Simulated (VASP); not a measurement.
A convergence study with VASP on Cd: one setting is varied, all else stays as given below, so the limit is that of these other settings.

```xyz
4
Lattice="2.9711 0.0000 0.0000 -1.4855 2.5730 0.0000 0.0000 0.0000 22.4047" Properties=species:S:1:pos:R:3 pbc="T T T"
Cd     1.4855     0.8577     9.8016
Cd     0.0000     1.7153     7.0000
Cd     1.4855     0.8577    15.4047
Cd     0.0000     1.7153    12.6031
```

All values below come from PBE GGA, VASP's PBE PAW potentials (set 64) (plane waves; VASP). The tightest run used: 600 eV cut-off, 12×12×1 Γ-centred mesh, Gaussian smearing of 0.10 eV, potentials Cd.

Task: The settings run are ENCUT = 150; ENCUT = 180; ENCUT = 210; ENCUT = 255; ENCUT = 360; ENCUT = 450; ENCUT = 600. From which on does the energy per atom stay within 0.01 eV/atom of the tightest run?

Result: From ENCUT = 360 on: it is off by 0.0010 there and by no more than 0.01 in any finer run, while ENCUT = 255 is off by 0.0152.
```tsv
setting	E (eV/atom)	largest force (eV/Å)	plane waves	difference judged (eV/atom)
ENCUT = 150	7.8033	0.654	731	8.4967
ENCUT = 180	1.1768	0.340	967	1.8701
ENCUT = 210	-0.3589	0.176	1229	0.3345
ENCUT = 255	-0.6781	0.138	1606	0.0152
ENCUT = 360	-0.6924	0.144	2696	0.0010
ENCUT = 450	-0.6933	0.144	3735	0.0001
ENCUT = 600	-0.6934	0.145	5754	0.0000
```

Left out are rungs that failed or repeat a setting and relaxations that didn't move; long series are thinned to 24 rows.

The cell is a sheet or thin cut with vacuum, built from a generated structure.
